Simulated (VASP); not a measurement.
Method: LDA (Ceperley-Alder, Perdew-Zunger), VASP's LDA PAW potentials (set 64) (plane waves; VASP).

VASP ran on this input.

### INCAR
```
# general
SYSTEM  = SnO
PREC    = Accurate
ENCUT   = 520   # plane-wave cut-off (eV)
LREAL   = .FALSE.   # projection in real space or not
LASPH   = .TRUE.   # aspherical one-centre terms

# electronic loop
EDIFF   = 1E-7
NELM    = 100
ALGO    = Normal
LMAXMIX = 4

# smearing
ISMEAR  = 0
SIGMA   = 0.05

# ions
ISIF    = 2

# output
LWAVE   = .TRUE.
LCHARG  = .FALSE.
LORBIT  = 11   # lm-projected
```

File POSCAR:
```
SnO
1
    3.7017021041     0.0000000000     0.0000000000
    0.0000000000     3.7017021041    -0.0000000000
    0.0000000000     0.0000000000     4.3797653827
Sn O
2 2
Direct
  0.5000000000   0.0000000000   0.7357362272
  0.0000000000   0.5000000000   0.2642637728
  0.5000000000   0.5000000000   0.0000000000
  0.0000000000   1.0000000000   0.0000000000
```

**KPOINTS_OPT**
```
k-points along high-symmetry lines
11
Line-mode
Reciprocal
  0.000000   0.000000   0.000000 ! GAMMA
  0.000000   0.500000   0.000000 ! X

  0.000000   0.500000   0.000000 ! X
  0.500000   0.500000   0.000000 ! M

  0.500000   0.500000   0.000000 ! M
  0.000000   0.000000   0.000000 ! GAMMA

  0.000000   0.000000   0.000000 ! GAMMA
  0.000000   0.000000   0.500000 ! Z

  0.000000   0.000000   0.500000 ! Z
  0.000000   0.500000   0.500000 ! R

  0.000000   0.500000   0.500000 ! R
  0.500000   0.500000   0.500000 ! A

  0.500000   0.500000   0.500000 ! A
  0.000000   0.000000   0.500000 ! Z

  0.000000   0.500000   0.000000 ! X
  0.000000   0.500000   0.500000 ! R

  0.500000   0.500000   0.000000 ! M
  0.500000   0.500000   0.500000 ! A
```

### KPOINTS
```
kpoints
0
Gamma
  9 9 8
```

POTCAR, in this order: Sn_d O (LDA.64 set). Program: vasp_std.

The resulting files:

**OSZICAR**
```
       N       E                     dE             d eps       ncg     rms          rms(c)
DAV:   1     0.396082792224E+03    0.39608E+03   -0.20730E+04  3672   0.268E+03
DAV:   2     0.239511972023E+02   -0.37213E+03   -0.36609E+03  3880   0.585E+02
DAV:   3    -0.272319215220E+02   -0.51183E+02   -0.50593E+02  4360   0.192E+02
DAV:   4    -0.290259844533E+02   -0.17941E+01   -0.17897E+01  4048   0.401E+01
DAV:   5    -0.290748105160E+02   -0.48826E-01   -0.48814E-01  4704   0.673E+00    0.114E+01
DAV:   6    -0.257090719033E+02    0.33657E+01   -0.20836E+01  6088   0.519E+01    0.478E+00
DAV:   7    -0.256889379892E+02    0.20134E-01   -0.19312E+00  4000   0.956E+00    0.248E+00
DAV:   8    -0.256628053742E+02    0.26133E-01   -0.49801E-01  5424   0.537E+00    0.959E-01
DAV:   9    -0.256407259737E+02    0.22079E-01   -0.13683E-01  5680   0.409E+00    0.219E-01
DAV:  10    -0.256418750750E+02   -0.11491E-02   -0.14968E-02  5384   0.120E+00    0.167E-01
DAV:  11    -0.256412046664E+02    0.67041E-03   -0.34519E-03  5584   0.645E-01    0.221E-02
DAV:  12    -0.256412503573E+02   -0.45691E-04   -0.49705E-04  3792   0.141E-01    0.286E-02
DAV:  13    -0.256412449560E+02    0.54013E-05   -0.34902E-05  5712   0.694E-02    0.268E-03
DAV:  14    -0.256412451199E+02   -0.16393E-06   -0.25336E-06  3912   0.119E-02    0.194E-03
DAV:  15    -0.256412450315E+02    0.88433E-07   -0.89216E-07  4144   0.781E-03
   1 F= -.25641245E+02 E0= -.25640761E+02  d E =-.968615E-03
       N       E                     dE             ncg
       N       E                     dE             ncg
```

File OUTCAR:
```
------------------------ aborting loop because EDIFF is reached ----------------------------------------
  FORCE on cell =-STRESS in cart. coord.  units (eV):
  Direction    XX          YY          ZZ          XY          YZ          ZX
  --------------------------------------------------------------------------------------
  Total        1.9781566      1.9781566      1.9938572      0.0000000      0.0000000      0.0000000
  in kB       52.8101597     52.8101597     53.2293130      0.0000000      0.0000000      0.0000000
  external PRESSURE =      52.9498775 kB  Pullay stress =       0.0000000 kB
  volume of cell :       60.01
      direct lattice vectors                 reciprocal lattice vectors
     3.701702104  0.000000000  0.000000000     0.270145996  0.000000000  0.000000000
     0.000000000  3.701702104  0.000000000     0.000000000  0.270145996  0.000000000
     0.000000000  0.000000000  4.379765383     0.000000000  0.000000000  0.228322733
 POSITION                                       TOTAL-FORCE (eV/Angst)
 -----------------------------------------------------------------------------------
      1.85085      0.00000      3.22235         0.000000     -0.000000     -0.003044
      0.00000      1.85085      1.15741        -0.000000      0.000000      0.003044
      1.85085      1.85085      0.00000         0.000000     -0.000000      0.000000
      0.00000      0.00000      0.00000         0.000000      0.000000      0.000000
 -----------------------------------------------------------------------------------
    total drift:                                0.000000      0.000000     -0.000000
  FREE ENERGIE OF THE ION-ELECTRON SYSTEM (eV)
  ---------------------------------------------------
  free  energy   TOTEN  =       -25.6412450315 eV

  energy  without entropy=      -25.6402764161  energy(sigma->0) =      -25.64076072

 total charge

# of ion       s       p       d       tot
------------------------------------------
    1        1.230   0.905  10.115  12.249
    2        1.230   0.905  10.115  12.249
    3        1.568   3.449   0.000   5.017
    4        1.568   3.449   0.000   5.017
--------------------------------------------------
tot          5.596   8.708  20.229  34.533
```
(Selected blocks of OUTCAR.)

The compound is SnO in the litharge structure. This cell is one point of a volume scan, at 0.91 of the reference volume.
